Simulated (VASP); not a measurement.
Consider the following.

```
CELL_PARAMETERS angstrom
      4.24230     0.00000     0.00000
     -2.12115     3.67394     0.00000
      0.00000     0.00000    57.65230
ATOMIC_POSITIONS crystal
  Cd 0.00000 0.00000 0.50000
  Cd 0.00000 0.00000 0.75000
  Cd 0.00000 0.00000 0.25000
  Cd 0.33333 0.66667 0.37500
  Cd 0.66667 0.33333 0.62500
  Cd 0.00000 0.00000 0.00000
  Cd 0.33333 0.66667 0.12500
  Cd 0.66667 0.33333 0.87500
  I  0.00000 0.00000 0.59540
  I  0.00000 0.00000 0.40460
  I  0.66667 0.33333 0.97050
  I  0.33333 0.66667 0.02950
  I  0.66667 0.33333 0.34540
  I  0.33333 0.66667 0.65460
  I  0.00000 0.00000 0.15460
  I  0.00000 0.00000 0.84540
  I  0.33333 0.66667 0.77950
  I  0.66667 0.33333 0.22050
  I  0.33333 0.66667 0.52950
  I  0.66667 0.33333 0.47050
  I  0.33333 0.66667 0.90460
  I  0.66667 0.33333 0.09540
  I  0.66667 0.33333 0.72050
  I  0.33333 0.66667 0.27950
```

All values below come from LDA (Ceperley-Alder, Perdew-Zunger), VASP's LDA PAW potentials (set 64) (plane waves; VASP). Settings: LREAL = Auto, 300 eV cut-off, 3×3×1 Γ-centred mesh, Gaussian smearing of 0.010 eV, potentials Cd I.

At this cut-off the stress carries a Pulay error, which pulls relaxed volumes low.

**Question.** Give the stress tensor in GPa (positive for a compressed cell).

**Answer.** 
```
-0.65   0.00   0.00
 0.00  -0.65   0.00
 0.00   0.00  -1.67
```
The pressure is its mean diagonal, -0.99 GPa.

The structure comes from a computed database's CdI2 entry; how it stands against other phases isn't given here. The cell was not relaxed at this level. The k-mesh is coarse (spacing up to 0.57 per Å, 2π included), so the numbers may not be converged in it.
